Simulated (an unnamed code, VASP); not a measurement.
# BaPbO3: VASP beside the unnamed code

One calculation is typed for both programs; each brings its own data sets. How far apart do they land? The cell is taken from a series of runs on this material, whose earlier steps may have relaxed, scaled, displaced or heated it; both programs get it as it stands.

Method: plane waves, with VASP 6.6.1 beside it; PBEsol, in the unnamed code.

### Step 1. The structure

Symmetry: Imma, No. 74, orthorhombic system. Conventional cell: a = 6.054 Å, b = 8.562 Å, c = 6.054 Å, α = 90.00°, β = 90.00°, γ = 90.00°. Ba has 11 O at 2.58 to 3.26 Å nearest. Nearest to Pb lie 6 O at 2.16 to 2.19 Å. Nearest to O lie 2 Pb at 2.19 Å and 3 Ba at 2.58 to 3.06 Å. O has 2 Pb at 2.16 Å and 4 Ba at 2.81 to 3.26 Å nearest. Farther neighbours and most contacts between anions are not listed.

### Step 2. VASP: relaxation of cell and atoms, PBEsol, pair 1

The relaxed volume is the usual yardstick between codes: in a stiff, nearly cubic crystal its relative difference is about their pressure difference at one cell divided by the bulk modulus.

Lines of VASP's logs that name or quote its potential files are left out.

File INCAR:

```
SYSTEM = BaPbO3
PREC = Accurate
ENCUT = 600
EDIFF = 1E-07
NELM = 120
ISMEAR = 1
SIGMA = 0.2
LREAL = .FALSE.
ALGO = Normal
GGA = PS
NBANDS = 52
LORBIT = 11
LWAVE = .FALSE.
LCHARG = .FALSE.
ISIF = 3
IBRION = 2
NSW = 80
EDIFFG = -0.005
LASPH = .TRUE.
GGA_COMPAT = .FALSE.
NELMIN = 4
EFERMI = MIDGAP
KPAR = 4
```

File POSCAR:

```
BaPbO3
1.0
    4.2810550000      4.2810550000      0.0000000000
    4.2810550000      0.0000000000      4.2810550000
    4.2810550000      0.0000000000     -4.2810550000
Ba Pb O
2 2 6
Direct
    0.0000000000      0.0000000000      0.0000000000
    0.0000000000      0.5000000000      0.5000000000
    0.5000000000      0.2500000000      0.7500000000
    0.5000000000      0.7500000000      0.2500000000
    0.5743270058      0.4256729942      0.4256729942
    0.4256729942      0.0743270058      0.0743270058
    0.0000000000      0.9628364387      0.5371635613
    0.0000000000      0.5371635613      0.9628364387
    0.5000000000      0.9628364387      0.5371635613
    0.5000000000      0.5371635613      0.9628364387
```

File KPOINTS:

```
Automatic mesh
0
Gamma
8 8 8
0 0 0
```

Potentials, in the order of the species: Ba_sv, Pb_d and O (PBE family, release 64).

Command:

```console
mpirun -np 4 vasp_std
```

Numbers of over 12 decimals in the logs are rounded to 6 here.

What it wrote:

```text
[banner, memory and clock lines left out]
running    4 mpi-ranks, on    1 nodes
 distrk:  each k-point on    1 cores,    4 groups
 distr:  one band on    1 cores,    1 groups

 POSCAR found type information on POSCAR BaPbO
 POSCAR found :  3 types and      10 ions
|                                                                             |
|               ----> ADVICE to this user running VASP <----                  |
|                                                                             |
|     You enforced a specific xc type in the INCAR file but a different       |
|     [... a line on the potential file left out ...]
|     I HOPE YOU KNOW WHAT YOU ARE DOING!                                     |
|                                                                             |

 LDA part: xc-table for (Slater+PW92), standard interpolation
 POSCAR, INCAR and KPOINTS ok, starting setup
 FFT: planning ... GRIDC
 FFT: planning ... GRID_SOFT
 FFT: planning ... GRID
 WAVECAR not read
 entering main loop
       N       E                     dE             d eps       ncg     rms          rms(c)
DAV:   1     0.113178149936E+04    0.11318E+04   -0.44108E+04  9880   0.198E+03
DAV:   2     0.117079240719E+03   -0.10147E+04   -0.95654E+03 10828   0.518E+02
DAV:   3    -0.578964610439E+02   -0.17498E+03   -0.16972E+03 11976   0.224E+02
DAV:   4    -0.690162263670E+02   -0.11120E+02   -0.11018E+02 14688   0.572E+01
DAV:   5    -0.693565433188E+02   -0.34032E+00   -0.34172E+00 15088   0.865E+00    0.172E+01
DAV:   6    -0.611947116881E+02    0.81618E+01   -0.40716E+01 14104   0.499E+01    0.822E+00
DAV:   7    -0.611043036480E+02    0.90408E-01   -0.34179E+00 11332   0.911E+00    0.408E+00
DAV:   8    -0.610194123850E+02    0.84891E-01   -0.61416E-01 14720   0.455E+00    0.103E+00
DAV:   9    -0.609994997101E+02    0.19913E-01   -0.89431E-02 15828   0.255E+00    0.326E-01
DAV:  10    -0.610006082952E+02   -0.11086E-02   -0.13681E-02 13008   0.535E-01    0.190E-01
DAV:  11    -0.610010777383E+02   -0.46944E-03   -0.20500E-03 15596   0.443E-01    0.557E-02
DAV:  12    -0.610010351702E+02    0.42568E-04   -0.38081E-04 15764   0.187E-01    0.177E-02
DAV:  13    -0.610010389425E+02   -0.37723E-05   -0.49602E-05 15444   0.502E-02    0.799E-03
DAV:  14    -0.610010389922E+02   -0.49708E-07   -0.53980E-06 15036   0.150E-02    0.310E-03
DAV:  15    -0.610010389180E+02    0.74210E-07   -0.90003E-07 14140   0.578E-03
   1 F= -.61001039E+02 E0= -.61009800E+02  d E =-.610010E+02
[... from here on, the cycles between the ionic steps are left out ...]
   2 F= -.61038094E+02 E0= -.61046925E+02  d E =-.370546E-01
   4 F= -.61043586E+02 E0= -.61052043E+02  d E =-.507160E-02
   5 F= -.61043740E+02 E0= -.61052255E+02  d E =-.522546E-02
   6 F= -.61044866E+02 E0= -.61053370E+02  d E =-.112643E-02
   7 F= -.61045870E+02 E0= -.61054358E+02  d E =-.212973E-02
   8 F= -.61046094E+02 E0= -.61054659E+02  d E =-.224400E-03
   9 F= -.61046106E+02 E0= -.61054718E+02  d E =-.236543E-03
  10 F= -.61046113E+02 E0= -.61054708E+02  d E =-.243092E-03
  11 F= -.61046142E+02 E0= -.61054727E+02  d E =-.296361E-04
  12 F= -.61046186E+02 E0= -.61054734E+02  d E =-.729126E-04
 curvature:  -3.49 expect dE=-0.286E-04 dE for cont linesearch -0.283E-07
 trial: gam= 0.33375 g(F)=  0.621E-05 g(S)=  0.199E-05 ort = 0.448E-06 (trialstep = 0.246E+01)
 search vector abs. value=  0.113E-04
 bond charge predicted
       N       E                     dE             d eps       ncg     rms          rms(c)
DAV:   1    -0.610462208245E+02   -0.35153E-04   -0.14528E-02 10540   0.748E-01    0.591E-02
DAV:   2    -0.610461937932E+02    0.27031E-04   -0.54282E-04 13564   0.153E-01    0.204E-02
DAV:   3    -0.610461842017E+02    0.95915E-05   -0.38140E-05 14584   0.671E-02    0.691E-03
DAV:   4    -0.610461839403E+02    0.26137E-06   -0.71766E-06 15844   0.281E-02    0.336E-03
DAV:   5    -0.610461843250E+02   -0.38471E-06   -0.14208E-06 13408   0.683E-03    0.154E-03
DAV:   6    -0.610461847645E+02   -0.43950E-06   -0.26121E-07  9016   0.390E-03    0.788E-04
DAV:   7    -0.610461849019E+02   -0.13731E-06   -0.44557E-08  6064   0.192E-03    0.414E-04
DAV:   8    -0.610461849637E+02   -0.61811E-07   -0.39610E-08  5960   0.121E-03
  13 F= -.61046185E+02 E0= -.61054725E+02  d E =0.620455E-06
 trial-energy change:    0.000001  1 .order   -0.000009   -0.000021    0.000003
 step:   2.1794(harm=  2.1794)  dis= 0.00055  next Energy=   -61.046195 (dE=-0.910E-05)
 reached required accuracy - stopping structural energy minimisation
```

OUTCAR, selected parts (step 2):

```text
ion  position               nearest neighbor table
   1  0.000  0.000  0.000-   5 2.58   7 2.81   8 2.81   9 2.81  10 2.81   6 3.06   6 3.06   7 3.26
                            10 3.26   9 3.26   8 3.26   3 3.71   4 3.71   3 3.71   3 3.71   4 3.71
   2  0.000  0.500  0.500-   6 2.58   7 2.81   8 2.81   9 2.81  10 2.81   5 3.06   5 3.06   7 3.26
                             9 3.26   8 3.26  10 3.26   3 3.71   3 3.71   3 3.71   4 3.71   3 3.71
   3  0.500  0.250  0.750-   7 2.16   9 2.16  10 2.16   8 2.16   5 2.19   6 2.19   1 3.71   1 3.71
                             2 3.71   1 3.71   2 3.71   1 3.71   2 3.71   2 3.71
   4  0.500  0.750  0.250-   8 2.16   9 2.16  10 2.16   7 2.16   5 2.19   6 2.19   1 3.71   2 3.71
                             1 3.71   2 3.71   1 3.71   1 3.71   2 3.71   2 3.71
   5  0.574  0.426  0.426-   3 2.19   4 2.19   1 2.58   2 3.06   2 3.06
   6  0.426  0.074  0.074-   3 2.19   4 2.19   2 2.58   1 3.06   1 3.06
   7  0.000  0.963  0.537-   4 2.16   3 2.16   1 2.81   2 2.81   1 3.26   2 3.26
   8  0.000  0.537  0.963-   3 2.16   4 2.16   1 2.81   2 2.81   1 3.26   2 3.26
   9  0.500  0.963  0.537-   3 2.16   4 2.16   2 2.81   1 2.81   2 3.26   1 3.26
  10  0.500  0.537  0.963-   3 2.16   4 2.16   2 2.81   1 2.81   2 3.26   1 3.26

  LATTYP: Found a face centered cubic cell.
 ALAT       =     8.5621100000

 Subroutine GETGRP returns: Found  8 space group operations
 (whereof  4 operations were pure point group operations)

The static configuration has the point symmetry C_2v.
 The point group associated with its full space group is D_2h.

 Found     95 irreducible k-points:

   k-points           NKPTS =     95   k-points in BZ     NKDIM =     95   number of bands    NBANDS=     52

   dimension x,y,z NGX =    48 NGY =   48 NGZ =   48
   dimension x,y,z NGXF=    96 NGYF=   96 NGZF=   96

   ENCUT  =  600.0 eV  44.10 Ry    6.64 a.u.  12.09 12.09 12.09*2*pi/ulx,y,z

   NELECT =      84.0000    total number of electrons

 k-points in reciprocal lattice and weights: Automatic mesh
   0.00000000  0.00000000  0.00000000       0.002
   0.12500000  0.00000000  0.00000000       0.008
   0.00000000 -0.12500000  0.12500000       0.004
   0.25000000  0.00000000  0.00000000       0.008
   0.00000000 -0.25000000  0.25000000       0.004
   0.37500000  0.00000000  0.00000000       0.008
   0.00000000 -0.37500000  0.37500000       0.004
   0.50000000  0.00000000  0.00000000       0.004
   0.00000000  0.50000000  0.50000000       0.002
[...]
-0.25000000  0.25000000  0.25000000       0.008
   0.50000000  0.25000000 -0.25000000       0.004

 average (electrostatic) potential at core
       1 -33.5554       2 -33.5554       3 -91.9844       4 -91.9844       5 -70.0523
       6 -70.0523       7 -70.0046       8 -70.0046       9 -70.0046      10 -70.0046

 E-fermi :   3.2150

 k-point     1 :       0.0000    0.0000    0.0000
  band No.  band energies     occupation
    ...
     38       2.7895      2.01037
     39       2.8551      2.02890
     40       2.9294      2.06140
     41       3.0315      2.02867
     42       3.1975      1.14730
     43       3.4463     -0.06934
     44       7.8679      0.00000
     45       8.2273      0.00000
     46       8.2632      0.00000
     47       8.3763      0.00000
    ...

 k-point     2 :       0.1250    0.0000    0.0000
  band No.  band energies     occupation
    ...
     38       2.7517      2.00505
     39       2.7625      2.00626
     40       2.8634      2.03220
     41       2.9037      2.05017
     42       3.0851      1.88189
     43       3.6650     -0.00658
     44       7.9926      0.00000
     45       8.3676      0.00000
     46       8.4404      0.00000
     47       8.5058      0.00000
    ...

 k-point     3 :       0.0000   -0.1250    0.1250
  band No.  band energies     occupation
    ...
     38       2.7398      2.00396
     39       2.7669      2.00682
     40       2.8578      2.02994
     41       2.9736      2.07082
     42       3.1960      1.15997
     43       3.6004     -0.02011
     44       8.0948      0.00000
     45       8.2205      0.00000
     46       8.3999      0.00000
     47       8.7182      0.00000
    ...

  Total        0.0258282      0.0258282      0.0278254      0.0036152      0.0000000      0.0000000
  in kB        0.2621586      0.2621586      0.2824304      0.0366952      0.0000000      0.0000000
  external PRESSURE =       0.2689159 kB  Pullay stress =       0.0000000 kB

  energy-cutoff  :      600.00
  volume of cell :      157.85
      direct lattice vectors                 reciprocal lattice vectors
     4.263228779  4.263228779  0.000000000     0.001969404  0.232594597  0.000000000
     4.299634256 -0.036405477  4.269510633     0.115312596 -0.115312596  0.117109440
     4.299634256 -0.036405477 -4.269510633     0.115312596 -0.115312596 -0.117109440

 POSITION                                       TOTAL-FORCE (eV/Angst)
 -----------------------------------------------------------------------------------
      8.57428     -0.04782      0.00000        -0.001380      0.001380      0.000000
      8.58786      4.20183      0.00000         0.001380     -0.001380      0.000000
      6.43125      2.09521     -2.13476        -0.000000      0.000000      0.000000
      6.43125      2.09521      2.13476        -0.000000      0.000000      0.000000
      6.13141      2.39505      0.00000        -0.002032      0.002032      0.000000
      2.43145      1.83177      0.00000         0.002032     -0.002032      0.000000
      6.44945     -0.05461      1.79607        -0.000000      0.000000      0.000644
      6.44945     -0.05461     -1.79607        -0.000000      0.000000     -0.000644
      8.58107      2.07701      1.79607        -0.000000      0.000000      0.000644
      8.58107      2.07701     -1.79607        -0.000000      0.000000     -0.000644
 -----------------------------------------------------------------------------------
    total drift:                                0.000000      0.000000     -0.000000

  FREE ENERGIE OF THE ION-ELECTRON SYSTEM (eV)
  ---------------------------------------------------
  free  energy   TOTEN  =       -61.0461849637 eV

  energy  without entropy=      -61.0718042847  energy(sigma->0) =      -61.05472474

 reached required accuracy - stopping structural energy minimisation

 total charge
# of ion       s       p       d       tot
------------------------------------------
    1        2.000   5.615   0.284   7.899
    2        2.000   5.615   0.284   7.899
    3        1.055   0.802  10.036  11.893
    4        1.055   0.802  10.036  11.893
    5        1.564   3.375   0.000   4.939
    6        1.564   3.375   0.000   4.939
    7        1.564   3.379   0.000   4.943
    8        1.564   3.379   0.000   4.943
    9        1.564   3.379   0.000   4.943
   10        1.564   3.379   0.000   4.943
--------------------------------------------------
tot         15.493  33.100  20.641  69.234

[... 3 further parts left out ...]
```

The gap is under twice the smearing width, so the edge states are partly filled and the run can't tell a small gap from a semimetal. Methfessel-Paxton smearing is not meant for a cell with a gap. The run keeps the 8 symmetry operations of its start, so it cannot find a distortion of lower symmetry.

(Part 1 of 3 ends here.)

[Lines on the potential files, build, host, timing and source positions are cut from VASP's logs without a mark.]

[Logs are printed without paths, hosts, clocks, repeated set-up lines and the standing remarks that a program may print on its own settings, such as how far it seeks lower states.]

[Hosts, paths, dates, database ids (printed as entryN), source tags and the programs' standing remarks are cut or masked in the printed files.]

[VASP runs that did not converge can be left out without a line of their own.]
